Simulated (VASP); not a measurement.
A run of VASP 6.6.1 is set up as follows.

File INCAR:

```
PREC = Accurate
ENCUT = 520
EDIFF = 1E-6
ISMEAR = 0
SIGMA = 0.1
LREAL = False
LASPH = True
NELM = 100
ALGO = Normal
ISIF = 2
LWAVE = False
LCHARG = False
LDIPOL = True
IDIPOL = 3
DIPOL = 0.5 0.5 0.497
GGA = PE
IVDW = 12
NBANDS = 24
```

File KPOINTS:

```
regular mesh
0
Gamma
  6 6 1
```

Contents of POSCAR:

```
SiPbCl2
1.0
    4.1968100000      0.0000000000      0.0000000000
   -2.0984050000      3.6345440749      0.0000000000
    0.0000000000      0.0000000000     32.0000000000
Si Pb Cl
1 1 2
Direct
    0.3333333333      0.6666666667      0.5133854167
    0.6666666667      0.3333333333      0.4866145833
    0.3333333333      0.6666666667      0.5799479167
    0.6666666667      0.3333333333      0.4091145833
```

Potentials or basis: VASP PAW PBE potentials, release 64 (Si, Pb_d, Cl).

Launch:

```sh
$ cat potpaw_PBE.64/Si/POTCAR potpaw_PBE.64/Pb_d/POTCAR potpaw_PBE.64/Cl/POTCAR > POTCAR
$ mpirun -np 1 vasp_std > vasp.out
```

Question: What does it give for the largest force?

Answer: 0.778 eV/Å.

Question: Predict the band gap on the k mesh.

Answer: 0.40 eV, direct.

Question: Predict the dispersion energy per atom.

Answer: -0.170 eV.

Forces in eV/Å, atoms in the order of the input:
```
Si   0.000  0.000  0.778
Pb   0.000  0.000 -0.623
Cl   0.000  0.000 -0.749
Cl   0.000  0.000  0.594
```

Caveat: spin-orbit coupling is left out, which as a rule narrows the gap of such compounds by several tenths of an eV. A hybrid or GW would open this gap; PBE tends to underestimate it.

Cost: the PBE+D3(BJ) single point behind this (4 atoms in its input) took 3.7 min of wall time on one MPI rank of AMD EPYC 7R43 (Zen 3). The host was shared with other jobs, which can slow a run.
